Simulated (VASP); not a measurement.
# NdMg2 (P1) in VASP: single point with PBE

Aim: the single point of NdMg2 with PBE.

All numbers are computed with VASP 6.6.1; they aren't measurements. Logs are shortened: lines on timing, memory, paths and dates and some standing lists are left out, and cuts for length are marked.

### Step 1. Starting point

The typed cell holds 6 atoms: a = 6.259 Å, b = 6.363 Å, c = 6.322 Å, α = 60.00°, β = 59.99°, γ = 59.27°.

The cell was built by a generator and needn't be a form met in nature.

### Step 2. Single point, PBE, collinear spin, typed start

Contents of INCAR:

```
SYSTEM = NdMg2
ALGO = Normal ; EDIFF = 1E-6
ENCUT = 520 ; GGA = PE
ISIF = 2 ; ISMEAR = -1
ISPIN = 2 ; LASPH = .TRUE.
LCHARG = .FALSE. ; LMAXMIX = 6
LORBIT = 11 ; LREAL = .FALSE.
LWAVE = .FALSE. ; MAGMOM = 3 -3 0 0 0 0
NBANDS = 31 ; NELM = 150
PREC = Accurate ; SIGMA = 0.1
```

Contents of KPOINTS:

```
Automatic mesh
0
Gamma
  4 4 4
  0.5 0.5 0
```

Contents of POSCAR:

```
NdMg2
1.0
    0.0541730000      4.3943060000      4.4568960000
    4.4859480000     -0.0013820000      4.5124510000
    4.4883870000      4.4523000000     -0.0038210000
Nd Mg
2 4
Direct
    0.0689570000      0.9053390000      0.0089290000
    0.2005290000      0.3077030000      0.2171000000
    0.6485120000      0.6625070000      0.5977690000
    0.0974330000      0.5318180000      0.6400590000
    0.6935780000      0.5480030000      0.1059850000
    0.5739720000      0.1082600000      0.6960390000
```

Potentials or basis: VASP PAW PBE potentials, release 64 (Nd, Mg).

Command:

```
$ cat potpaw_PBE.64/Nd/POTCAR potpaw_PBE.64/Mg/POTCAR > POTCAR
$ mpirun -np 1 vasp_std > vasp.out
```

OUTCAR:

```text
SYSTEM = NdMg2
   EDIFF = 1E-6
   ENCUT = 520
   GGA = PE
   ISIF = 2
   ISMEAR = -1
   ISPIN = 2
   LASPH = .TRUE.
   LORBIT = 11
   LREAL = .FALSE.
   NELM = 150
   PREC = Accurate

 ion  position               nearest neighbor table
   1  0.069  0.905  0.009-   2 3.12   6 3.31   3 3.34   3 3.43   4 3.52   4 3.52   5 3.57
   2  0.201  0.308  0.217-   5 3.02   1 3.12   4 3.28   6 3.37   3 3.46   4 3.46
   3  0.649  0.663  0.598-   4 2.61   6 2.96   5 3.05   1 3.34   5 3.38   1 3.43   2 3.46   6 3.50

   4  0.097  0.532  0.640-   3 2.61   5 2.77   6 2.86   2 3.28   2 3.46   6 3.49   1 3.52   1 3.52
                             5 3.57
   5  0.694  0.548  0.106-   4 2.77   2 3.02   3 3.05   6 3.16   6 3.35   3 3.38   1 3.57   4 3.57

   6  0.574  0.108  0.696-   4 2.86   3 2.96   5 3.16   1 3.31   5 3.35   2 3.37   4 3.49   3 3.50

  Warning from LATTYP: Got some problem with cell dimensions!
  Tried to take original basis but could not verify dimensions!
  LATTYP: Found a triclinic cell.
 ALAT       =     6.3220730581
 B/A-ratio  =     1.4110073668
 C/A-ratio  =     1.0032896044
 COS(alpha) =     0.0007112447
 COS(beta)  =     0.4951942224
 COS(gamma) =     0.7143945511

  Lattice vectors:

 A1 = (   4.4883870000,   4.4523000000,  -0.0038210000)
 A2 = (   8.9201620000,   0.0566120000,   0.0517340000)
 A3 = (   0.0024390000,   4.4536820000,  -4.5162720000)

Analysis of symmetry for initial positions (statically):
=====================================================================
 Subroutine PRICEL returns:
 Original cell was already a primitive cell.

 Routine SETGRP: Setting up the symmetry group for a
 triclinic supercell.

 Subroutine GETGRP returns: Found  1 space group operations
 (whereof  1 operations were pure point group operations)
 out of a pool of  2 trial point group operations.

The static configuration has the point symmetry C_1 .

Analysis of symmetry for dynamics (positions and initial velocities):
=====================================================================
 Subroutine PRICEL returns:
 Original cell was already a primitive cell.

 Routine SETGRP: Setting up the symmetry group for a
 triclinic supercell.

 Subroutine GETGRP returns: Found  1 space group operations
 (whereof  1 operations were pure point group operations)
 out of a pool of  2 trial point group operations.

The dynamic configuration has the point symmetry C_1 .

Analysis of structural, dynamic, and magnetic symmetry:
=====================================================================
 Subroutine PRICEL returns:
 Original cell was already a primitive cell.

 Routine SETGRP: Setting up the symmetry group for a
 triclinic supercell.

 Subroutine GETGRP returns: Found  1 space group operations
 (whereof  1 operations were pure point group operations)
 out of a pool of  2 trial point group operations.

The overall configuration has the point symmetry C_1 .

 Subroutine INISYM returns: Found  1 space group operations
 (whereof  1 operations are pure point group operations),
 and found     1 'primitive' translations

----------------------------------------------------------------------------------------

                                     Primitive cell

  volume of cell :     177.0319

  direct lattice vectors                    reciprocal lattice vectors
     0.054173000  4.394306000  4.456896000    -0.113486810  0.114503502  0.112855336
     4.485948000 -0.001382000  4.512451000     0.112184493 -0.112999331  0.110048848
     4.488387000  4.452300000 -0.003821000     0.112043395  0.111555917 -0.111351165

  length of vectors
     6.259135874  6.362856701  6.322073058     0.196790840  0.193558669  0.193384402

  position of ions in fractional coordinates (direct lattice)
     0.068957000  0.905339000  0.008929000
     0.200529000  0.307703000  0.217100000
     0.648512000  0.662507000  0.597769000
     0.097433000  0.531818000  0.640059000
     0.693578000  0.548003000  0.105985000
     0.573972000  0.108260000  0.696039000

  ion indices of the primitive-cell ions
[... 60 lines left out ...]
 [... further k-points ...]
   k-points           NKPTS =     32   k-points in BZ     NKDIM =     32   number of bands    NBANDS=     31
   number of dos      NEDOS =    301   number of ions     NIONS =      6
   total plane-waves  NPLWV = 110592
   dimension x,y,z NGX =    48 NGY =   48 NGZ =   48
   dimension x,y,z NGXF=    96 NGYF=   96 NGZF=   96
   ions per type =               2   4
   NGX,Y,Z   is equivalent  to a cutoff of  12.75, 12.54, 12.62 a.u.
   NGXF,Y,Z  is equivalent  to a cutoff of  25.50, 25.08, 25.24 a.u.
 SYSTEM =  NdMg2
   PREC   = accura    normal or accurate (medium, high low for compatibility)
   ISTART =      0    job   : 0-new  1-cont  2-samecut
   ICHARG =      2    charge: 1-file 2-atom 10-const
   ISPIN  =      2    spin polarized calculation?
   LNONCOLLINEAR =      F non collinear calculations
   LSORBIT =      F    spin-orbit coupling
   LASPH  =      T    aspherical Exc in radial PAW
   ENCUT  =  520.0 eV  38.22 Ry    6.18 a.u.  11.64 11.83 11.75*2*pi/ulx,y,z
   NELM   =    150;   NELMIN=  2; NELMDL= -5     # of ELM steps
   EDIFF  = 0.1E-05   stopping-criterion for ELM
   LREAL  =      F    real-space projection
   EDIFFG = 0.1E-04   stopping-criterion for IOM
   NSW    =      0    number of steps for IOM
   IBRION =     -1    ionic relax: 0-MD 1-quasi-New 2-CG
   NFREE  =      0    steps in history (QN), initial steepest desc. (CG)
   ISIF   =      2    stress and relaxation
   ISYM   =      2    0-nonsym 1-usesym 2-fastsym
   POTIM  = 0.5000    time-step for ionic-motion
   TEBEG  =    0.0;   TEEND  =   0.0 temperature during run
   PSTRESS=    0.0 pullay stress
   NELECT =      36.0000    total number of electrons
   NUPDOWN=      -1.0000    fix difference up-down
   EMIN   =  10.00;   EMAX   =-10.00  energy-range for DOS
   EFERMI =   0.00;   METHOD = LEGACY
   ISMEAR =    -1;   SIGMA  =   0.10  broadening in eV -4-tet -1-fermi 0-gaus
   EFERMI_NEDOS =   21; number of points for ismear=-14 and -15
   IALGO  =     38    algorithm
   IMIX   =      4    mixing-type and parameters
     AMIX     =   0.40;   BMIX     =  1.00
     AMIX_MAG =   1.60;   BMIX_MAG =  1.00
  volume/ion in A,a.u.               =      29.51       199.11
  Fermi-wavevector in a.u.,A,eV,Ry     =   0.962702  1.819243 12.609813  0.926795
  Thomas-Fermi vector in A             =   2.092184
   LORBIT       =     11    0 simple, 1 ext, 2 COOP (PROOUT), +10 PAW based schemes
   GGA     = PE    functional components
   LHFCALC =     F    Hartree Fock is set to
   AEXX    =    0.0000 exact exchange contribution
   IVDW    =     0    specifies the selected vdW correction
   LEPSILON=     F    determine dielectric tensor
   LRPA    =     F    only Hartree local field effects (RPA)
 spin polarized calculation
  energy-cutoff  :      520.00
  volume of cell :      177.03
 maximum number of plane-waves:      4788
   NGX = 23   NGY = 23   NGZ = 23

 number of electron      36.0000000 magnetization      -0.0020157

 number of electron      36.0000000 magnetization       0.0410732

 Free energy of the ion-electron system (eV)
  ---------------------------------------------------
  ext. energy  EPLUGINS =         0.00000000
  ---------------------------------------------------
  free energy    TOTEN  =       -18.33843353 eV

  energy without entropy =      -17.93765782  energy(sigma->0) =      -18.13804567

 E-fermi :   2.7975     XC(G=0):  -8.6636

 val. band max:        2.7892726371   @ k =   0.3750   0.1250   0.0000
 cond. band min:       2.8034872029   @ k =  -0.3750   0.1250   0.5000
 fundamental gap:      0.0142145658
 Fermi energy:         2.7975065876

 spin component 1

 k-point     1 :       0.1250    0.1250   -0.0000
  band No.  band energies     occupation
      1     -34.5869      1.00000
      2     -32.9185      1.00000
      3     -16.1049      1.00000
      4     -15.8352      1.00000
      5     -15.8175      1.00000
      6     -14.6053      1.00000
[... 781 lines left out ...]
     29       4.9403      0.00000
     30       5.1099      0.00000

 [... further k-points ...]

 spin component 2

 k-point     1 :       0.1250    0.1250   -0.0000
  band No.  band energies     occupation
      1     -34.4906      1.00000
      2     -33.0174      1.00000
      3     -16.0668      1.00000
      4     -15.7771      1.00000
      5     -15.7409      1.00000
      6     -14.6683      1.00000
[... 781 lines left out ...]
     29       4.9461      0.00000
     30       5.0463      0.00000

 [... further k-points ...]

 [bands above 30 left out]

------------------------ aborting loop because EDIFF is reached ----------------------------------------

  FORCE on cell =-STRESS in cart. coord.  units (eV):
  Direction    XX          YY          ZZ          XY          YZ          ZX
  --------------------------------------------------------------------------------------
  -------------------------------------------------------------------------------------
  Total        1.2621080      3.0456551      0.0434755     -1.2382220      1.7055452     -1.4054438
  in kB       11.4223556     27.5638505      0.3934629    -11.2061827     15.4355602    -12.7195765
  external PRESSURE =      13.1265563 kB  Pullay stress =       0.0000000 kB

 VOLUME and BASIS-vectors are now :
 -----------------------------------------------------------------------------
  energy-cutoff  :      520.00
  volume of cell :      177.03
      direct lattice vectors                 reciprocal lattice vectors
     0.054173000  4.394306000  4.456896000    -0.113486810  0.114503502  0.112855336
     4.485948000 -0.001382000  4.512451000     0.112184493 -0.112999331  0.110048848
     4.488387000  4.452300000 -0.003821000     0.112043395  0.111555917 -0.111351165

 POSITION                                       TOTAL-FORCE (eV/Angst)
 -----------------------------------------------------------------------------------
      4.10512      0.34152      4.39260         0.616324     -0.704749     -0.173849
      2.36563      1.84735      2.28140        -0.639355      1.437208     -0.070272
      5.69012      5.51029      5.87760        -0.463063     -1.120036     -1.108227
      5.26382      3.27715      2.83161         0.010007      0.689709      1.453088
      2.97159      3.51891      5.56364         0.981375     -0.566044     -0.837520
      3.64083      5.62103      3.04399        -0.505288      0.263911      0.736780
 -----------------------------------------------------------------------------------
    total drift:                                0.000951     -0.000242      0.000206

  FREE ENERGIE OF THE ION-ELECTRON SYSTEM (eV)
  ---------------------------------------------------
  free  energy   TOTEN  =       -18.3384335294 eV

  energy  without entropy=      -17.9376578198  energy(sigma->0) =      -18.13804567

 total charge

# of ion       s       p       d       f       tot
--------------------------------------------------
    1        2.002   5.412   0.487   3.311  11.212
    2        2.006   5.421   0.484   3.343  11.254
    3        0.236   0.131   0.010   0.000   0.377
    4        0.243   0.141   0.011   0.000   0.394
    5        0.236   0.129   0.010   0.000   0.374
    6        0.229   0.120   0.008   0.000   0.357
--------------------------------------------------
tot          4.951  11.353   1.010   6.654  23.968

 magnetization (x)

# of ion       s       p       d       f       tot
--------------------------------------------------
    1       -0.010  -0.120   0.083   3.265   3.219
    2        0.010   0.121  -0.067  -3.297  -3.233
    3        0.001   0.001   0.000   0.000   0.003
    4       -0.001   0.001  -0.000   0.000   0.000
    5       -0.003  -0.001  -0.000   0.000  -0.004
    6        0.000   0.001   0.000   0.000   0.001
--------------------------------------------------
tot         -0.002   0.003   0.017  -0.032  -0.014
```

Wall time 36 min (1 thread of Intel Xeon 6975P-C (Granite Rapids), shared host); peak memory 0.59 GiB.

Results:

```
Free energy                                           : -18.3384 eV
Pressure                                              : 1.3 GPa
Largest force                                         : 1.642 eV/Å
Band gap on the k mesh                                : none (metal or under the smearing width)
Net moment                                            : 0.04 μB per cell
Site moments                                          : Nd +3.22, -3.23; Mg +0.00, -0.00 μB
Valence electrons inside the program's atomic spheres : Nd 11.21, 11.25; Mg 0.38, 0.39, 0.37, 0.36
```

Forces on the atoms (eV/Å):
```
Nd   0.616 -0.705 -0.174
Nd  -0.639  1.437 -0.070
Mg  -0.463 -1.120 -1.108
Mg   0.010  0.690  1.453
Mg   0.981 -0.566 -0.838
Mg  -0.505  0.264  0.737
```

Stress tensor (GPa, compression positive):
```
 1.14 -1.12 -1.27
-1.12  2.76  1.54
-1.27  1.54  0.04
```

Caveat: the magnetic or orbital state may not be the lowest; spin-orbit coupling is left out, which moves the levels of the heavy elements; without U or exact exchange the f levels are misplaced, which can shift volumes; forces of over 1 eV/Å show positions far from the minimum, so gaps and moduli don't describe the material at rest. The state reached can hang on the start; a lower one may exist.
